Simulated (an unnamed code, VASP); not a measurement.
**B2SbAs: VASP beside the unnamed code**

```
As Sb B
1.0
     1.77745    1.02621    5.81207
    -1.77745    1.02621    5.81207
     0.00000   -2.05242    5.81207
As Sb B
1 1 2
Direct
  0.00133 0.00133 0.00133
  0.49926 0.49926 0.49926
  0.62999 0.62999 0.62999
  0.11942 0.11942 0.11942
```

The cell was built by a generator and needn't be a form met in nature.

Alike in both runs: task single point; functional r2SCAN; k mesh 6 × 6 × 6; no spin polarisation.

|  | VASP | unnamed code |
| --- | --- | --- |
| version | VASP 6.6.1 | unnamed code |
| potentials or method | VASP PAW PBE potentials, release 64 (As, Sb, B) | plane waves, PAW |
| plane-wave cutoff (eV) | 520 | 500 |
| occupations | gaussian, width 0.01 eV | fixed |
| valence electrons in the cell | 16 | 36 |

```tsv
	VASP	unnamed code	unnamed code less VASP
gap on the k mesh at the Fermi level (eV)	0.94	0.94	-0.001
pressure (GPa)	0.4	0.0	-0.40
largest component of the traceless stress (GPa)	0.12	0.11	-0.014
rms of the force components (eV/Å)	0.020	0.003	-0.0168
```

Atom by atom the forces differ by 0.020 eV/Å (rms over components). The two sets of potentials don't hold the same shells in valence.

Caveats: the PAW data sets were made with another functional, which shifts forces and pressure a little (VASP); spin-orbit coupling is left out, which moves the levels of the heavy elements. r2SCAN opens gaps a little over a GGA but as a rule still falls short of measured ones. A k mesh can miss the band edges.

Time and hardware:

|  | VASP | unnamed code |
| --- | --- | --- |
| wall time | not given | 6.1 s |
| run on | 1 core | 4 threads |
| processor | Intel Xeon Platinum 8259CL (Skylake/Cascade Lake) | Arm Neoverse N1 |
| launch command | `mpirun -np 1 vasp_std > vasp.out` | `dft run input.yaml --threads 4 --pin off --max-ram 3686MiB --backend cpu --events-out ev --progress --plain --runs-dir out` |

Each time is that of a single run on a host shared with other jobs, which can slow it. A run may also have computed things that aren't shown. The unnamed code was a development build.
